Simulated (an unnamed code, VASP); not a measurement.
**ZrSeS: VASP beside the unnamed code**

One calculation is typed for both programs; each brings its own data sets. How far apart do they land? The cell is taken from a series of runs on this material, whose earlier steps may have relaxed, scaled, displaced or heated it; both programs get it as it stands.

Calculated with the unnamed code; plane waves, with VASP 6.6.1 beside it; LDA.

## (1) Starting point

The cell holds 3 atoms: 1 Zr, 1 S and 1 Se. Its edges and angles: a = 3.657 Å, b = 3.657 Å, c = 30.000 Å, α = 90.0°, β = 90.0°, γ = 120.0°. Vacuum lies along c.

## (2) VASP: zone-centre phonons, LDA

Second derivatives magnify differences that forces hide, and they need a tight electronic threshold.

Lines of VASP's logs that name or quote its potential files are left out.

File INCAR:

```
SYSTEM = ZrSeS
PREC = Accurate
ENCUT = 500
EDIFF = 1E-08
NELM = 120
ISMEAR = 0
SIGMA = 0.01
LREAL = .FALSE.
ALGO = Normal
GGA = PW92
NBANDS = 18
LASPH = .TRUE.
LORBIT = 11
LWAVE = .FALSE.
LCHARG = .FALSE.
ISIF = 2
IBRION = 8
LEPSILON = .TRUE.
GGA_COMPAT = .FALSE.
EFERMI = MIDGAP
NELMDL = -8
KPAR = 2
```

File POSCAR:

```
ZrSeS
1.0
    3.6573243547      0.0000000000      0.0000000000
   -1.8286621774      3.1673358011      0.0000000000
    0.0000000000      0.0000000000     30.0000000000
Zr S Se
1 1 1
Direct
    0.0000000000      0.0000000000      0.3348934901
    0.3333333333      0.6666666667      0.3809683633
    0.6666666667      0.3333333333      0.2808048133
```

File KPOINTS:

```
Automatic mesh
0
Gamma
9 9 1
0 0 0
```

PAW data sets: Zr_sv, S and Se (LDA family, release 64).

On the command line:

```console
> mpirun -np 2 vasp_std
```

Numbers of over 12 decimals in the logs are rounded to 6 here.

What it wrote:

```text
[banner, memory and clock lines left out]
running    2 mpi-ranks, on    1 nodes
 distrk:  each k-point on    1 cores,    2 groups
 distr:  one band on    1 cores,    1 groups

 POSCAR found type information on POSCAR ZrS Se
 POSCAR found :  3 types and       3 ions
|                                                                             |
|               ----> ADVICE to this user running VASP <----                  |
|                                                                             |
|     You enforced a specific xc type in the INCAR file but a different       |
|     [... a line on the potential file left out ...]
|     I HOPE YOU KNOW WHAT YOU ARE DOING!                                     |
|                                                                             |

 LDA part: xc-table for (Slater(with rela. corr.)+PW92), standard interpolation
 POSCAR, INCAR and KPOINTS ok, starting setup
 FFT: planning ... GRIDC
 FFT: planning ... GRID_SOFT
 FFT: planning ... GRID
 WAVECAR not read
 entering main loop
       N       E                     dE             d eps       ncg     rms          rms(c)
DAV:   1     0.177162670994E+03    0.17716E+03   -0.98251E+03   536   0.942E+02
DAV:   2    -0.260295871289E+01   -0.17977E+03   -0.17649E+03   612   0.222E+02
DAV:   3    -0.234570330269E+02   -0.20854E+02   -0.20809E+02   770   0.707E+01
DAV:   4    -0.241113935378E+02   -0.65436E+00   -0.65342E+00   654   0.112E+01
DAV:   5    -0.241431095570E+02   -0.31716E-01   -0.31703E-01   672   0.200E+00
DAV:   6    -0.241435293678E+02   -0.41981E-03   -0.41965E-03   640   0.268E-01
DAV:   7    -0.241435410951E+02   -0.11727E-04   -0.11727E-04   696   0.413E-02
DAV:   8    -0.241435414137E+02   -0.31860E-06   -0.31859E-06   680   0.710E-03    0.161E+01
DAV:   9    -0.224690962469E+02    0.16744E+01   -0.58042E+00   474   0.134E+01    0.720E+00
DAV:  10    -0.223679543440E+02    0.10114E+00   -0.64196E-01   620   0.426E+00    0.262E+00
DAV:  11    -0.223622737325E+02    0.56806E-02   -0.75840E-02   592   0.156E+00    0.645E-01
DAV:  12    -0.223601194067E+02    0.21543E-02   -0.84864E-03   600   0.658E-01    0.276E-01
DAV:  13    -0.223597981360E+02    0.32127E-03   -0.15734E-03   608   0.255E-01    0.102E-01
DAV:  14    -0.223598768316E+02   -0.78696E-04   -0.16213E-04   574   0.708E-02    0.439E-02
[...]
DAV:  24    -0.223610554276E+02   -0.53868E-05   -0.17797E-07   518   0.978E-04    0.504E-04
DAV:  25    -0.223610589494E+02   -0.35218E-05   -0.11413E-07   548   0.765E-04    0.184E-04
DAV:  26    -0.223610595991E+02   -0.64973E-06   -0.42294E-09   512   0.220E-04    0.282E-04
DAV:  27    -0.223610598969E+02   -0.29781E-06   -0.42712E-10   438   0.139E-04    0.672E-05
DAV:  28    -0.223610600872E+02   -0.19026E-06   -0.52240E-10   428   0.110E-04    0.397E-05
DAV:  29    -0.223610601184E+02   -0.31202E-07    0.67607E-10   406   0.348E-05    0.230E-05
DAV:  30    -0.223610601421E+02   -0.23769E-07    0.62135E-10   346   0.324E-05    0.146E-05
DAV:  31    -0.223610601439E+02   -0.17922E-08    0.72146E-10   374   0.117E-05
   1 F= -.22361060E+02 E0= -.22361060E+02  d E =0.000000E+00
 Linear response reoptimize wavefunctions to high precision
DAV:   1    -0.223610601465E+02   -0.25962E-08    0.72355E-10   356   0.979E-06
DAV:   2    -0.223610601466E+02   -0.89130E-10    0.74279E-10   310   0.239E-06
 Linear response G [H, r] |phi>, progress :
  Direction:   1
       N       E                     dE             d eps       ncg     rms
RMM:   1    -0.979085904816E+02   -0.97909E+02    0.70271E+02   935   0.168E+02
RMM:   2    -0.903213063921E+02    0.75873E+01   -0.36274E+01   863   0.327E+01
RMM:   3    -0.922916159985E+02   -0.19703E+01   -0.12913E+01  1104   0.124E+01
RMM:   4    -0.926967627263E+02   -0.40515E+00   -0.43101E+00  1140   0.645E+00
RMM:   5    -0.927878652027E+02   -0.91102E-01   -0.88200E-01  1136   0.282E+00
RMM:   6    -0.928128635354E+02   -0.24998E-01   -0.19333E-01  1141   0.131E+00
RMM:   7    -0.928180904302E+02   -0.52269E-02   -0.52489E-02  1144   0.557E-01
[...]
RMM:  26    -0.813149747594E+00    0.11112E-05   -0.11224E-06  1179   0.303E-04    0.169E-05
RMM:  27    -0.813149638941E+00    0.10865E-06   -0.12805E-06  1123   0.215E-04    0.159E-05
RMM:  28    -0.813149717443E+00   -0.78503E-07   -0.10393E-06  1001   0.188E-04    0.629E-06
RMM:  29    -0.813149802979E+00   -0.85536E-07   -0.68697E-07   967   0.164E-04    0.167E-05
RMM:  30    -0.813149741318E+00    0.61661E-07   -0.62615E-07   986   0.143E-04    0.161E-05
RMM:  31    -0.813149664599E+00    0.76719E-07   -0.58423E-07  1020   0.127E-04    0.153E-05
RMM:  32    -0.813149420543E+00    0.24406E-06   -0.43831E-07  1158   0.123E-04    0.128E-06
RMM:  33    -0.813149380613E+00    0.39930E-07   -0.35558E-07  1081   0.988E-05    0.111E-06
RMM:  34    -0.813149404636E+00   -0.24023E-07   -0.36488E-07   981   0.869E-05    0.501E-06
RMM:  35    -0.813149379021E+00    0.25615E-07   -0.26248E-07   970   0.765E-05    0.589E-06
RMM:  36    -0.813149296148E+00    0.82873E-07   -0.22669E-07  1115   0.717E-05    0.166E-06
RMM:  37    -0.813149282848E+00    0.13300E-07   -0.20877E-07   947   0.606E-05    0.349E-06
RMM:  38    -0.813149260547E+00    0.22301E-07   -0.14954E-07   988   0.545E-05    0.371E-06
[...]
first order change of Fermi-energy   0.33301E-01
 force on displaced ion       2 direction 1 :  -5.199   0.001   0.003
 Born effective charge ion    2 direction 1 :  -4.130  -0.000   0.000
 Linear response progress:
  Degree of freedom:   4/  6
       N       E                     dE             d eps       ncg     rms          rms(c)
RMM:   1    -0.153859349247E+00   -0.15386E+00   -0.10658E-01  1087   0.174E+00
RMM:   2    -0.141051889956E+00    0.12807E-01   -0.12991E-02   849   0.538E-01    0.246E-01
RMM:   3    -0.141134686682E+00   -0.82797E-04   -0.10775E-03   793   0.172E-01    0.150E-01
RMM:   4    -0.141255966489E+00   -0.12128E-03   -0.25962E-04   878   0.764E-02    0.576E-02
RMM:   5    -0.141314067662E+00   -0.58101E-04   -0.69288E-05   949   0.368E-02    0.131E-02
RMM:   6    -0.141258924822E+00    0.55143E-04   -0.18385E-05   958   0.173E-02    0.500E-03
RMM:   7    -0.141255631230E+00    0.32936E-05   -0.60203E-06  1009   0.806E-03    0.236E-03
RMM:   8    -0.141260440372E+00   -0.48091E-05   -0.76184E-06   994   0.399E-03    0.101E-03
RMM:   9    -0.141259883979E+00    0.55639E-06   -0.11036E-06  1018   0.203E-03    0.397E-04
RMM:  10    -0.141258026475E+00    0.18575E-05   -0.59037E-07   989   0.120E-03    0.200E-04
RMM:  11    -0.141255812684E+00    0.22138E-05   -0.58874E-07   960   0.746E-04    0.133E-04
RMM:  12    -0.141254348932E+00    0.14638E-05   -0.28770E-07   962   0.564E-04    0.706E-05
RMM:  13    -0.141254223849E+00    0.12508E-06    0.13598E-06   974   0.345E-04    0.402E-05
RMM:  14    -0.141253988141E+00    0.23571E-06    0.36874E-07  1030   0.199E-04    0.317E-05
RMM:  15    -0.141254023094E+00   -0.34954E-07   -0.33420E-07  1036   0.103E-04    0.166E-05
RMM:  16    -0.141254001223E+00    0.21872E-07    0.74863E-07   960   0.114E-04    0.111E-05
RMM:  17    -0.141253969377E+00    0.31845E-07    0.10385E-07  1030   0.407E-05    0.811E-06
RMM:  18    -0.141253964707E+00    0.46699E-08   -0.10346E-07   946   0.321E-05    0.287E-06
RMM:  19    -0.141253954113E+00    0.10595E-07    0.37896E-08   915   0.241E-05    0.191E-06
RMM:  20    -0.141253944803E+00    0.93097E-08    0.38565E-08   896   0.190E-05    0.993E-07
 first order change of Fermi-energy  -0.11454E+01
 force on displaced ion       2 direction 3 :   0.000   0.000  -9.317
 Born effective charge ion    2 direction 3 :  -0.000   0.000  -0.240
 Linear response progress:
  Degree of freedom:   5/  6
       N       E                     dE             d eps       ncg     rms          rms(c)
RMM:   1    -0.853122777198E-01   -0.85312E-01   -0.26196E-02  3780   0.126E+00
RMM:   2    -0.788465413261E-01    0.64657E-02   -0.81414E-03  2934   0.388E-01    0.951E-02
RMM:   3    -0.791717824954E-01   -0.32524E-03   -0.11382E-03  3193   0.134E-01    0.542E-02
RMM:   4    -0.795664820382E-01   -0.39470E-03   -0.33113E-04  3096   0.804E-02    0.994E-03
RMM:   5    -0.795534982462E-01    0.12984E-04   -0.96877E-05  3449   0.320E-02    0.603E-03
RMM:   6    -0.795585551431E-01   -0.50569E-05   -0.19145E-05  3695   0.138E-02    0.331E-03
RMM:   7    -0.795677398698E-01   -0.91847E-05   -0.43281E-06  3740   0.618E-03    0.214E-03
RMM:   8    -0.795705841949E-01   -0.28443E-05   -0.10176E-05  3696   0.330E-03    0.484E-04
RMM:   9    -0.795721659030E-01   -0.15817E-05    0.48507E-06  3829   0.161E-03    0.337E-04
RMM:  10    -0.795722665192E-01   -0.10062E-06   -0.22547E-06  3882   0.798E-04    0.102E-04
RMM:  11    -0.795724218810E-01   -0.15536E-06    0.12505E-06  3879   0.404E-04    0.802E-05
RMM:  12    -0.795723632617E-01    0.58619E-07   -0.80171E-07  3902   0.211E-04    0.141E-05
RMM:  13    -0.795723554566E-01    0.78051E-08    0.26164E-07  3902   0.110E-04    0.200E-05
RMM:  14    -0.795723783542E-01   -0.22898E-07   -0.26243E-07  3881   0.608E-05    0.631E-06
RMM:  15    -0.795723926453E-01   -0.14291E-07    0.78610E-08  3972   0.325E-05    0.252E-06
RMM:  16    -0.795723952361E-01   -0.25909E-08   -0.65819E-08  3834   0.168E-05    0.233E-06
 first order change of Fermi-energy   0.15027E+00
 force on displaced ion       3 direction 1 :  -3.563  -0.001  -0.002
 Born effective charge ion    3 direction 1 :  -3.993   0.000   0.000
 Linear response progress:
  Degree of freedom:   6/  6
       N       E                     dE             d eps       ncg     rms          rms(c)
RMM:   1    -0.127610268148E+00   -0.12761E+00   -0.17037E-02  1084   0.128E+00
RMM:   2    -0.119957816667E+00    0.76525E-02   -0.71938E-03   844   0.386E-01    0.174E-01
RMM:   3    -0.120009062261E+00   -0.51246E-04   -0.86456E-04   876   0.136E-01    0.116E-01
RMM:   4    -0.120136812632E+00   -0.12775E-03   -0.36223E-04   910   0.746E-02    0.277E-02
RMM:   5    -0.120163956519E+00   -0.27144E-04   -0.91230E-05   975   0.374E-02    0.905E-03
RMM:   6    -0.120138552377E+00    0.25404E-04   -0.24398E-05   992   0.180E-02    0.439E-03
RMM:   7    -0.120134289571E+00    0.42628E-05   -0.18880E-05   995   0.952E-03    0.101E-03
RMM:   8    -0.120138280725E+00   -0.39912E-05   -0.14184E-05  1008   0.447E-03    0.969E-04
RMM:   9    -0.120138274675E+00    0.60500E-08    0.18374E-06  1016   0.245E-03    0.451E-04
RMM:  10    -0.120138731685E+00   -0.45701E-06    0.34626E-07  1047   0.129E-03    0.227E-04
RMM:  11    -0.120138032122E+00    0.69956E-06    0.64062E-07  1040   0.605E-04    0.802E-05
RMM:  12    -0.120138061754E+00   -0.29633E-07   -0.21431E-06   982   0.363E-04    0.104E-04
RMM:  13    -0.120137981999E+00    0.79756E-07   -0.10321E-06  1017   0.221E-04    0.327E-05
RMM:  14    -0.120137962612E+00    0.19387E-07   -0.10024E-06   941   0.193E-04    0.624E-05
RMM:  15    -0.120137986338E+00   -0.23725E-07   -0.63658E-07  1031   0.935E-05    0.289E-05
RMM:  16    -0.120137982026E+00    0.43113E-08   -0.20158E-07  1024   0.544E-05    0.808E-06
RMM:  17    -0.120137999013E+00   -0.16987E-07   -0.18276E-07   991   0.362E-05    0.147E-05
RMM:  18    -0.120138024967E+00   -0.25953E-07   -0.14500E-07   939   0.274E-05    0.938E-06
RMM:  19    -0.120138040022E+00   -0.15055E-07   -0.94152E-08  1001   0.166E-05    0.333E-06
RMM:  20    -0.120138050152E+00   -0.10131E-07   -0.14850E-08   914   0.107E-05    0.172E-06
RMM:  21    -0.120138049871E+00    0.28177E-09   -0.37153E-08   987   0.650E-06    0.625E-07
 first order change of Fermi-energy  -0.55849E+00
 force on displaced ion       3 direction 3 :  -0.000  -0.000  -9.618
 Born effective charge ion    3 direction 3 :  -0.000   0.000  -0.171
 Born effective charges drift removed
 Linear response finished
```

(Part 1 of 2 ends here.)

[Lines on the potential files, build, host, timing and source positions are cut from VASP's logs without a mark.]

[Logs are printed without paths, hosts, clocks, repeated set-up lines and the standing remarks that a program may print on its own settings, such as how far it seeks lower states.]

[Hosts, paths, dates, database ids (printed as entryN), source tags and the programs' standing remarks are cut or masked in the printed files.]

[VASP runs that did not converge can be left out without a line of their own.]
